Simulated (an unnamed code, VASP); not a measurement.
## One calculation of KZr2, two programs

Contents of INCAR:

```
PREC = Accurate
ENCUT = 600
EDIFF = 1E-6
ISMEAR = 0
SIGMA = 0.1
LREAL = False
LASPH = True
NELM = 60
ALGO = Normal
ISIF = 3
LWAVE = False
LCHARG = False
GGA = PE
IBRION = 2
NSW = 90
EDIFFG = -0.04
```

The input KPOINTS:

```
Automatic mesh
0
Gamma
  6 6 6
```

Contents of POSCAR:

```
KZr2
1.0
    0.0000000000      3.2127327600      3.2127327600
    3.2127327600      0.0000000000      3.2127327600
    3.2127327600      3.2127327600      0.0000000000
K Zr
1 2
Direct
    0.0000000000      0.0000000000      0.0000000000
    0.2500000000      0.2500000000      0.2500000000
    0.7500000000      0.7500000000      0.7500000000
```

Input for the unnamed code:

```yaml
crystal:
  lattice:
    - [0.0, 3.21273276, 3.21273276]
    - [3.21273276, 0.0, 3.21273276]
    - [3.21273276, 3.21273276, 0.0]
  atoms:
    - { symbol: K, position: [0.0, 0.0, 0.0] }
    - { symbol: Zr, position: [0.25, 0.25, 0.25] }
    - { symbol: Zr, position: [0.75, 0.75, 0.75] }
basis:
  ecutwfc: 420
kpoints:
  mp_grid: { grid: [6, 6, 6] }
hamiltonian:
  xc: pbe
scf:
  occupations: { method: gaussian, width: 0.1 }
  lower_state_search: "off"
output:
  forces: true
  stress: true
  eigenvalues: true
relax:
  adjacent_minimum: "off"
  f_tol: 0.04
  max_steps: 70
  cell: { stress_tol: 0.4 }
```

Change from the starting cell: species swapped into the CeH2 type (Fm-3m, No. 225).

Alike in both runs: task relaxation of cell and atoms; functional PBE; k mesh 6 × 6 × 6; occupations gaussian, width 0.1 eV; no spin polarisation.

```csv
,VASP,unnamed code
version,VASP 6.6.1,unnamed code
potentials or method,"VASP PAW PBE potentials, release 64 (K_sv, Zr_sv)","scalar-relativistic, plane waves, PAW"
plane-wave cutoff (eV),600,420
valence electrons in the cell,33,33
```

```tsv
	VASP	unnamed code	unnamed code less VASP
gap on the k mesh at the Fermi level, each at its own relaxed structure (eV)	none	none	-
relaxed volume (Å³/atom)	30.64	30.21	-0.438
relaxed cell length with the largest relative difference (Å)	5.066	5.042	-0.0242
energy change over the relaxation (meV/atom)	-353	-343	+10.4
```

A gap of «none» marks a metal or a gap that the smearing closes.

Caveats: the volume moved by over 15 %.

Run times:

- unnamed code: 8.9 s of wall time on 1 thread of an Arm Neoverse V1, started by `dft run input.yaml --threads 1 --pin off --max-ram 2048MiB --backend cpu --events-out ev --progress --plain --runs-dir out`.

Each run was timed once on a shared host, so it is rough. The unnamed code's time covers its whole relaxation, of 5 steps. The unnamed code was a development build. These times show the scale of the cost.
